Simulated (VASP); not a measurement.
Method: RPBE GGA, VASP's PBE PAW potentials (set 64) (plane waves; VASP 6.6.1). For the first row: Numerical set-up: 520 eV cut-off, 7×7×7 Γ-centred mesh, Gaussian smearing of 0.050 eV, potentials Ag I.

```csv
system,energy (eV/atom)
AgI (zinc blende),-2.0791
Ag atom,-0.1923
I atom,-0.2525
```

Atoms are spin-polarised in a large box without symmetry, with the spin fixed by Hund's rule, and may not be in the lowest state of each functional; no zero-point energy is added.  Spin-orbit coupling is left out, which shifts such energies by up to tenths of an eV for the heavy elements here.

Question: What is the cohesive energy per atom of AgI?

Answer: The references average (1×(-0.1923) + 1×(-0.2525))/2 = -0.2224 eV, so the cohesive energy is -0.2224 − (-2.0791) = 1.857 eV/atom.
